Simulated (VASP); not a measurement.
# Silicene and its bilayer, part 2 of 4

What are the lattice, gap and band positions of silicene, and what does a second sheet change?

VASP 6.6.1; PBE with D3(BJ); plane waves and PAW (Si).

So far. Step 2 (Relaxing the monolayer): The run ended after 6 ionic steps, 0.003 eV below its first step, once forces and stress met EDIFFG = -0.015. Step 3 (A second relaxation): The start already met the threshold, so nothing moved.

### 4. Vacuum level and density of states

A static run writes the electrostatic potential without exchange and correlation (LVHAR), which is flat in the vacuum and gives the level to count from. The dipole correction cancels the field that unlike faces would set up across the vacuum.

File INCAR:

```
SYSTEM = Si
PREC = Normal
ENCUT = 350
EDIFF = 1E-06
NELM = 120
ISMEAR = 0
SIGMA = 0.03
LREAL = .FALSE.
ALGO = Fast
GGA = PE
IVDW = 12
NBANDS = 10
LORBIT = 11
LWAVE = .FALSE.
LCHARG = .TRUE.
IDIPOL = 3
LDIPOL = .TRUE.
DIPOL = 0.5 0.5 0.5
LVHAR = .TRUE.
LVACPOTAV = .TRUE.
NEDOS = 1500
LELF = .TRUE.
```

File POSCAR:

```
Si
1.0
    3.8471527448      0.0000000000      0.0000000000
   -1.9235763724      3.3317320092      0.0000000000
    0.0000000000      0.0000000000     22.0000000000
Si
2
Direct
    0.3333333333      0.6666666667      0.4892674048
    0.6666666667      0.3333333333      0.5107325952
```

File KPOINTS:

```
Automatic mesh
0
Gamma
9 9 1
0 0 0
```

File KPOINTS_OPT:

```
Line mode
14
Line-mode
Reciprocal
  0.00000000   0.00000000   0.00000000 GAMMA
  0.50000000   0.00000000   0.00000000 M

  0.50000000   0.00000000   0.00000000 M
  0.33333333   0.33333333   0.00000000 K

  0.33333333   0.33333333   0.00000000 K
  0.00000000   0.00000000   0.00000000 GAMMA
```

Potentials, in the order of the species: Si (PBE family, release 64).

On the command line:

```bash
mpirun -np 4 vasp_std
```

Log:

```text
[banner, memory and clock lines left out]
running    4 mpi-ranks, on    1 nodes
 distrk:  each k-point on    4 cores,    1 groups
 distr:  one band on    1 cores,    4 groups

 POSCAR found type information on POSCAR Si
 POSCAR found :  1 types and       2 ions
 LDA part: xc-table for (Slater+PW92), standard interpolation
|                                                                             |
|           W    W    AA    RRRRR   N    N  II  N    N   GGGG   !!!           |
|           W    W   A  A   R    R  NN   N  II  NN   N  G    G  !!!           |
|           W    W  A    A  R    R  N N  N  II  N N  N  G       !!!           |
|           W WW W  AAAAAA  RRRRR   N  N N  II  N  N N  G  GGG   !            |
|           WW  WW  A    A  R   R   N   NN  II  N   NN  G    G                |
|           W    W  A    A  R    R  N    N  II  N    N   GGGG   !!!           |
|                                                                             |
|     The number of bands has been changed from the values supplied in        |
|     The orbitals not found in the WAVECAR file will be initialized with     |
|     random numbers, which is usually adequate. For correlated               |
|     calculations, however, you should redo the groundstate calculation.     |
|     I found NBANDS = 10. Now, NBANDS = 12.                                  |
|                                                                             |

 POSCAR, INCAR and KPOINTS ok, starting setup
 FFT: planning ... GRIDC
 FFT: planning ... GRID_SOFT
 FFT: planning ... GRID
 WAVECAR not read
 entering main loop
       N       E                     dE             d eps       ncg     rms          rms(c)
DAV:   1     0.301219173091E+02    0.30122E+02   -0.18411E+03   288   0.302E+02
DAV:   2    -0.745655120967E+01   -0.37578E+02   -0.35467E+02   440   0.716E+01
DAV:   3    -0.983562048722E+01   -0.23791E+01   -0.23685E+01   380   0.192E+01
DAV:   4    -0.988486879918E+01   -0.49248E-01   -0.49236E-01   380   0.376E+00
DAV:   5    -0.988640848708E+01   -0.15397E-02   -0.15396E-02   456   0.605E-01    0.474E+00
RMM:   6    -0.967234013768E+01    0.21407E+00   -0.94486E-02   340   0.118E+00    0.284E+00
RMM:   7    -0.955999817435E+01    0.11234E+00   -0.28014E-01   394   0.211E+00    0.257E-01
RMM:   8    -0.955781219150E+01    0.21860E-02   -0.15872E-02   384   0.752E-01    0.103E-01
RMM:   9    -0.955771171254E+01    0.10048E-03   -0.51428E-03   420   0.414E-01    0.987E-02
RMM:  10    -0.955783996005E+01   -0.12825E-03   -0.13273E-03   433   0.212E-01    0.136E-01
RMM:  11    -0.955770767045E+01    0.13229E-03   -0.11474E-03   397   0.123E-01    0.366E-02
RMM:  12    -0.955798309543E+01   -0.27542E-03   -0.17850E-04   398   0.653E-02    0.259E-02
RMM:  13    -0.955881162698E+01   -0.82853E-03   -0.20383E-04   427   0.517E-02    0.109E-02
RMM:  14    -0.955893545121E+01   -0.12382E-03   -0.26624E-05   434   0.258E-02    0.754E-03
RMM:  15    -0.955936971442E+01   -0.43426E-03   -0.37303E-05   429   0.212E-02    0.330E-03
RMM:  16    -0.955938002161E+01   -0.10307E-04   -0.29949E-06   387   0.890E-03    0.224E-03
RMM:  17    -0.955944985306E+01   -0.69831E-04   -0.51250E-06   384   0.723E-03    0.159E-03
RMM:  18    -0.955945736254E+01   -0.75095E-05   -0.74927E-07   372   0.350E-03    0.710E-04
RMM:  19    -0.955946200912E+01   -0.46466E-05   -0.22566E-07   341   0.213E-03    0.435E-04
RMM:  20    -0.955946249131E+01   -0.48218E-06   -0.41135E-08   316   0.135E-03
|                                                                             |
|           W    W    AA    RRRRR   N    N  II  N    N   GGGG   !!!           |
|           W    W   A  A   R    R  NN   N  II  NN   N  G    G  !!!           |
|           W    W  A    A  R    R  N N  N  II  N N  N  G       !!!           |
|           W WW W  AAAAAA  RRRRR   N  N N  II  N  N N  G  GGG   !            |
|           WW  WW  A    A  R   R   N   NN  II  N   NN  G    G                |
|           W    W  A    A  R    R  N    N  II  N    N   GGGG   !!!           |
|                                                                             |
|     Did not find any points to average over, which means that no vacuum     |
|     field-free region was found. Please increase the size of  your cell     |
|     in the dimension of the dipole correction to obtain accurate            |
|     workfunction values.                                                    |
|                                                                             |

   1 F= -.99409398E+01 E0= -.99405219E+01  d E =-.835836E-03
 Start KPOINTS_OPT (optional k-point list driver)
k-point batch [1-12\42]
       N       E                     dE             ncg
DAV:   1    -0.352217475177E+03   -0.12573E+04      288
DAV:   2    -0.711434639195E+03   -0.35922E+03      452
DAV:   3    -0.740684523305E+03   -0.29250E+02      372
DAV:   4    -0.741187190695E+03   -0.50267E+00      388
DAV:   5    -0.741203723941E+03   -0.16533E-01      444
DAV:   6    -0.741203889345E+03   -0.16540E-03      392
DAV:   7    -0.741203899109E+03   -0.97646E-05      480
DAV:   8    -0.741203899467E+03   -0.35778E-06      320
[...]
k-point batch [37-42\42]
       N       E                     dE             ncg
DAV:   1     0.770530827873E+03   -0.32862E+03      144
DAV:   2     0.618017906957E+03   -0.15251E+03      192
DAV:   3     0.600860312860E+03   -0.17158E+02      180
DAV:   4     0.600386000315E+03   -0.47431E+00      212
DAV:   5     0.600375919456E+03   -0.10081E-01      204
DAV:   6     0.600375786436E+03   -0.13302E-03      176
DAV:   7     0.600375770143E+03   -0.16293E-04      236
DAV:   8     0.600375769927E+03   -0.21614E-06      140
```

It took 14 s on 4 MPI ranks of Intel Xeon Platinum 8488C (Sapphire Rapids), shared host; peak memory 0.57 GiB; 52 s of CPU time.

OUTCAR, selected parts (step 4):

```text
The static configuration has the point symmetry D_3d.

 Found     12 irreducible k-points:

   k-points           NKPTS =     12   k-points in BZ     NKDIM =     12   number of bands    NBANDS=     12

   NELECT =       8.0000    total number of electrons

 E-fermi :  -3.0784

 k-point     1 :       0.0000    0.0000    0.0000
  band No.  band energies     occupation
      1     -14.1837      2.00000
      2      -6.2825      2.00000
      3      -4.2669      2.00000
      4      -4.2669      2.00000
      5      -1.0206      0.00000
      6      -0.5532      0.00000
      7      -0.0333      0.00000
      8      -0.0333      0.00000
      9       1.2641      0.00000
    ...

 k-point     2 :       0.1111   -0.0000    0.0000
  band No.  band energies     occupation
      1     -14.0382      2.00000
      2      -6.1942      2.00000
      3      -5.2223      2.00000
      4      -4.5137      2.00000
      5      -0.6521      0.00000
      6      -0.4548      0.00000
      7       0.3486      0.00000
      8       0.4924      0.00000
      9       1.4272      0.00000
    ...

 Edisp (eV)   -0.38148

  Total      -0.00608    -0.00608    -0.01592     0.00000     0.00000     0.00000
  in kB      -0.03453    -0.03453    -0.09046     0.00000     0.00000     0.00000
  external pressure =       -0.05 kB  Pullay stress =        0.00 kB

 POSITION                                       TOTAL-FORCE (eV/Angst)
 -----------------------------------------------------------------------------------
     -0.00000      2.22115     10.76388         0.000000     -0.000000      0.003165
      1.92358      1.11058     11.23612        -0.000000      0.000000     -0.003165
 -----------------------------------------------------------------------------------
    total drift:                               -0.000000     -0.000000      0.000000

  FREE ENERGIE OF THE ION-ELECTRON SYSTEM (eV)
  ---------------------------------------------------
  free  energy   TOTEN  =        -9.9409398369 eV

  energy  without entropy=       -9.9401040005  energy(sigma->0) =       -9.94052192

 vacuum level on the upper side and lower side of the slab         1.514         1.514

[... 10 parts as in an earlier step ...]

[... 4 further parts left out ...]
```

This step gave:

| Property | Result |
| --- | --- |
| electronic cycles | 20 |
| vacuum levels | 1.514, 1.514 eV |
| work functions of the upper and lower face | 4.592, 4.592 eV |

Electronic bands along the path, in eV, zero at the Fermi level; # counts the bands kept:

| point | #1 | #2 | #3 | #4 | #5 | #6 | #7 | #8 |
| --- | --- | --- | --- | --- | --- | --- | --- | --- |
| Γ | -11.11 | -3.20 | -1.19 | -1.19 | 2.06 | 2.53 | 3.05 | 3.05 |
| 0.46 of the way | -10.48 | -4.14 | -2.51 | -1.96 | 1.85 | 2.70 | 4.45 | 4.98 |
| M | -8.85 | -7.18 | -2.59 | -1.03 | 0.63 | 1.17 | 5.55 | 6.45 |
| 0.54 of the way | -8.55 | -7.24 | -3.81 | -0.69 | 0.55 | 3.15 | 4.64 | 6.18 |
| K | -7.81 | -7.81 | -4.47 | 0.00 | 0.00 | 3.99 | 5.73 | 6.22 |
| 0.46 of the way | -9.99 | -5.10 | -2.95 | -2.05 | 2.22 | 3.53 | 3.78 | 4.57 |
| Γ | -11.11 | -3.20 | -1.19 | -1.19 | 2.06 | 2.53 | 3.05 | 3.05 |

The electronic bands as a text plot (rows in eV, shown from -8.0 to 4.6 only):

```
    4.3 |****** ********            ***     ***********    ******
    3.8 |    ***                    *  *****      ***
    3.3 |******                    *               ******   *****
    2.8 |************                                  **********
    2.2 |*********   *            *                ****       ***
    1.7 |         ********      **                *
    1.2 |             **********              ****
    0.7 |                 ************      **
    0.1 |                             ******
   -0.4 |                           ***** **
   -0.9 |                  *********        ****
   -1.4 |*******        ***                     **         ******
   -2.0 |  **** ********                          ***  **** **
   -2.5 |      ****************                      *******
   -3.0 |*******               ***                 **      ******
   -3.5 |       **                *             ***      **
   -4.1 |         *                ****     ****       **
   -4.6 |          **                  *****         **
   -5.1 |            *                             **
   -5.6 |             **                          *
   -6.2 |               **                      **
   -6.7 |                 *                   **
   -7.2 |                  ************   ****
   -7.7 |                              ***
         Γ                   M           K                      Γ
```

Zero at the Fermi level. Planar average of the electrostatic potential against height:

| height (Å) | planar average of the electrostatic potential (eV) |
| --- | --- |
| 0 | 4.59 |
| 1 | 4.59 |
| 2 | 4.59 |
| 3 | 4.59 |
| 4 | 4.59 |
| 5 | 4.59 |
| 6 | 4.59 |
| 7 | 4.59 |
| 8 | 4.57 |
| 9 | 4.23 |
| 10 | -0.261 |
| 11 | -18.3 |
| 12 | -0.261 |
| 13 | 4.23 |
| 14 | 4.57 |
| 15 | 4.59 |
| 16 | 4.59 |
| 17 | 4.59 |
| 18 | 4.59 |
| 19 | 4.59 |
| 20 | 4.59 |
| 21 | 4.59 |

ELF in the ca plane at fractional y = 0.333, with atoms of Si within 0.2 Å of it. It is the smooth field of the valence electrons, not physical close to the nuclei.

Ten even steps from '0' (0.00) to '9' (0.83), each cell a mean:
```
00000000000000000000000013579999987421000200
00000000000000000000000012468877998642000000
00000000000000000000000012456323899852000000
00000000000000000000000012455313899852100000
00000000000000000000000012467767999742000000
00000000000000000000000013578999987421000000
00000000000000000000000023578998764210000000
00000000000000000000000124667765432000000000
00000000000000000000000124667665431000000000
00000000000000000000000023578888753200000000
```
Columns run along c (16.0 Å, from fractional 0.01 to 0.74 of the cell), rows up along a (3.8 Å). Atoms in or near the plane, at fractional coordinates: Si at (0.51, 0.67).

Valence density in the ca plane at fractional y = 0.333, with atoms of Si within 0.2 Å of it. It is the smooth field of the valence electrons, not physical close to the nuclei.

Ten even steps from '0' (-0.02 e/Å³) to '9' (0.43 e/Å³), each cell a mean:
```
00000000000000000000000001236997521000000000
00000000000000000000000001247998741000000000
00000000000000000000000001247513752100000000
00000000000000000000000001247403752100000000
00000000000000000000000001247988742100000000
00000000000000000000000001246998521000000000
00000000000000000000000001235775311000000000
00000000000000000000000001235554210000000000
00000000000000000000000001235553210000000000
00000000000000000000000001235765311000000000
```
Columns run along c (16.0 Å, from fractional 0.01 to 0.74 of the cell), rows up along a (3.8 Å). Atoms in or near the plane, at fractional coordinates: Si at (0.51, 0.67).

The vacuum level lies 4.59 eV above the Fermi level at the upper face; both faces agree, as the slab has next to no dipole.

The program found no field-free point at its default tolerance, but its printed level agrees with the flat part of the planar average.

### 5. The slab in a field, field -0.1

A field across the slab, with the atoms held, gives the electronic response: the dipole changes linearly with the field, and the energy has a linear term from the slab's own dipole and a quadratic one from its polarisability.

File INCAR:

```
SYSTEM = Si
PREC = Normal
ENCUT = 350
EDIFF = 1E-06
NELM = 120
ISMEAR = 0
SIGMA = 0.03
LREAL = .FALSE.
ALGO = Fast
GGA = PE
IVDW = 12
NBANDS = 10
LORBIT = 11
LWAVE = .FALSE.
LCHARG = .FALSE.
KPAR = 4
IDIPOL = 3
LDIPOL = .TRUE.
DIPOL = 0.5 0.5 0.5
EFIELD = -0.1
```

POSCAR is that of step 4.

KPOINTS is that of step 4.

On the command line:

```bash
mpirun -np 4 vasp_std
```

Log:

```text
[... set-up lines as in an earlier step ...]
 entering main loop
       N       E                     dE             d eps       ncg     rms          rms(c)
DAV:   1     0.320908529520E+02    0.32091E+02   -0.18654E+03   240   0.360E+02
DAV:   2    -0.748503132588E+01   -0.39576E+02   -0.37427E+02   360   0.756E+01
DAV:   3    -0.985393890836E+01   -0.23689E+01   -0.23637E+01   332   0.223E+01
DAV:   4    -0.989155499392E+01   -0.37616E-01   -0.37606E-01   364   0.364E+00
DAV:   5    -0.989187678213E+01   -0.32179E-03   -0.32177E-03   368   0.319E-01    0.473E+00
RMM:   6    -0.967385348713E+01    0.21802E+00   -0.11022E-01   277   0.147E+00    0.284E+00
RMM:   7    -0.956099038093E+01    0.11286E+00   -0.31430E-01   317   0.260E+00    0.278E-01
RMM:   8    -0.956193029408E+01   -0.93991E-03   -0.24567E-02   326   0.106E+00    0.208E-01
RMM:   9    -0.955954491186E+01    0.23854E-02   -0.44928E-03   334   0.489E-01    0.808E-02
RMM:  10    -0.955946170922E+01    0.83203E-04   -0.10117E-03   344   0.215E-01    0.655E-02
RMM:  11    -0.955909793767E+01    0.36377E-03   -0.10224E-03   319   0.139E-01    0.829E-02
RMM:  12    -0.955908247170E+01    0.15466E-04   -0.12258E-04   347   0.689E-02    0.433E-02
RMM:  13    -0.955992645760E+01   -0.84399E-03   -0.35492E-04   328   0.780E-02    0.134E-02
RMM:  14    -0.956011596970E+01   -0.18951E-03   -0.60555E-05   336   0.393E-02    0.126E-02
RMM:  15    -0.956043636958E+01   -0.32040E-03   -0.21364E-05   335   0.261E-02    0.100E-02
RMM:  16    -0.956048358448E+01   -0.47215E-04   -0.39933E-06   309   0.130E-02    0.760E-03
RMM:  17    -0.956061564010E+01   -0.13206E-03   -0.10170E-05   312   0.120E-02    0.341E-03
RMM:  18    -0.956062220495E+01   -0.65649E-05   -0.11503E-06   287   0.520E-03    0.199E-03
RMM:  19    -0.956063728344E+01   -0.15078E-04   -0.13446E-06   298   0.480E-03    0.492E-04
RMM:  20    -0.956063857081E+01   -0.12874E-05   -0.24854E-07   254   0.248E-03    0.536E-04
RMM:  21    -0.956063921500E+01   -0.64420E-06   -0.42035E-08   220   0.154E-03
   1 F= -.99421166E+01 E0= -.99417026E+01  d E =-.827929E-03
```

Elapsed: 9 s, on 4 MPI ranks; peak memory 0.72 GiB; 33 s of CPU time.

OUTCAR, selected parts (step 5):

```text
   NELECT =       8.0000    total number of electrons

 dipolmoment           0.000000      0.000000     -0.023515 electrons x Angstroem

 E-fermi :  -3.0791

 k-point     1 :       0.0000    0.0000    0.0000
  band No.  band energies     occupation
      1     -14.1844      2.00000
      2      -6.2832      2.00000
      3      -4.2676      2.00000
      4      -4.2676      2.00000
      5      -1.0213      0.00000
      6      -0.5604      0.00000
      7      -0.0340      0.00000
      8      -0.0340      0.00000
      9       1.0363      0.00000
    ...

 Edisp (eV)   -0.38148

  Total      -0.00513    -0.00513    -0.01855    -0.00000    -0.00000    -0.00000
  in kB      -0.02915    -0.02915    -0.10541    -0.00000    -0.00000    -0.00000
  external pressure =       -0.05 kB  Pullay stress =        0.00 kB

 POSITION                                       TOTAL-FORCE (eV/Angst)
 -----------------------------------------------------------------------------------
     -0.00000      2.22115     10.76388        -0.000000     -0.000000      0.002871
      1.92358      1.11058     11.23612         0.000000      0.000000     -0.002871
 -----------------------------------------------------------------------------------
    total drift:                                0.000000     -0.000000      0.000055

  FREE ENERGIE OF THE ION-ELECTRON SYSTEM (eV)
  ---------------------------------------------------
  free  energy   TOTEN  =        -9.9421165606 eV

  energy  without entropy=       -9.9412886318  energy(sigma->0) =       -9.94170260

 vacuum level on the upper side and lower side of the slab         2.384         0.600

[... 8 parts as in an earlier step ...]

[... 9 further parts left out ...]
```

Numbers from this step:

| Item | Value |
| --- | --- |
| electronic cycles | 21 |
| free energy (TOTEN) | -9.942 eV |
| energy at zero smearing | -9.942 eV |
| Fermi energy | -3.079 eV |
| dipole moment | 0, 0, -0.02352 e·Å |

VASP counts the dipole in electrons times Å, so a positive number points the physical dipole along −c. A positive EFIELD is likewise a physical field along −c.

Energy at zero smearing: -9.94170 eV.

### 6. The slab in a field, field 0.1

Edit INCAR of step 5 so:

```diff
@@ -19,2 +19,2 @@
 DIPOL = 0.5 0.5 0.5
-EFIELD = -0.1
+EFIELD = 0.1
```

POSCAR is that of step 5.

KPOINTS is that of step 5.

On the command line:

```bash
mpirun -np 4 vasp_std
```

Log:

```text
[... set-up lines as in an earlier step ...]
 entering main loop
       N       E                     dE             d eps       ncg     rms          rms(c)
DAV:   1     0.321820035139E+02    0.32182E+02   -0.18623E+03   240   0.360E+02
DAV:   2    -0.740206030573E+01   -0.39584E+02   -0.37665E+02   380   0.755E+01
DAV:   3    -0.983799747259E+01   -0.24359E+01   -0.24303E+01   292   0.223E+01
DAV:   4    -0.989156022319E+01   -0.53563E-01   -0.53553E-01   404   0.447E+00
[...]
RMM:  19    -0.956063721606E+01   -0.15252E-04   -0.13253E-06   299   0.474E-03    0.447E-04
RMM:  20    -0.956063856652E+01   -0.13505E-05   -0.25608E-07   258   0.249E-03    0.521E-04
RMM:  21    -0.956063920515E+01   -0.63863E-06   -0.43327E-08   221   0.154E-03
   1 F= -.99421166E+01 E0= -.99417026E+01  d E =-.827931E-03
```

Elapsed: 8.8 s, on 4 MPI ranks; peak memory 0.73 GiB; 32 s of CPU time.

From OUTCAR (step 6):

```text
 Edisp (eV)   -0.38148

  Total      -0.00513    -0.00513    -0.01851     0.00000    -0.00000     0.00000
  in kB      -0.02916    -0.02916    -0.10515     0.00000    -0.00000     0.00000
  external pressure =       -0.05 kB  Pullay stress =        0.00 kB

 POSITION                                       TOTAL-FORCE (eV/Angst)
 -----------------------------------------------------------------------------------
     -0.00000      2.22115     10.76388         0.000000     -0.000000      0.002875
      1.92358      1.11058     11.23612        -0.000000      0.000000     -0.002875
 -----------------------------------------------------------------------------------
    total drift:                               -0.000000      0.000000     -0.000053

  FREE ENERGIE OF THE ION-ELECTRON SYSTEM (eV)
  ---------------------------------------------------
  free  energy   TOTEN  =        -9.9421165508 eV

  energy  without entropy=       -9.9412886199  energy(sigma->0) =       -9.94170259

[... 2 parts as in an earlier step ...]

[... 1 further part left out ...]
[key lines of the parts left out:]
E-fermi :  -3.0791
```

This step gave:

- dipole moment: 0, 0, 0.02352 e·Å

Energy at zero smearing: -9.94170 eV.

(Part 2 of 4 ends here.)

[Lines on the potential files, build, host, timing and source positions are cut from VASP's logs without a mark.]

[Logs are printed without paths, hosts, clocks, repeated set-up lines and the standing remarks that a program may print on its own settings, such as how far it seeks lower states.]

[Hosts, paths, dates, database ids (printed as entryN), source tags and the programs' standing remarks are cut or masked in the printed files.]

[Runs that stopped without an error message from VASP are left out.]

[In band tables of VASP the shares of atoms and orbitals are scaled to a sum of 1 inside the atoms' spheres.]
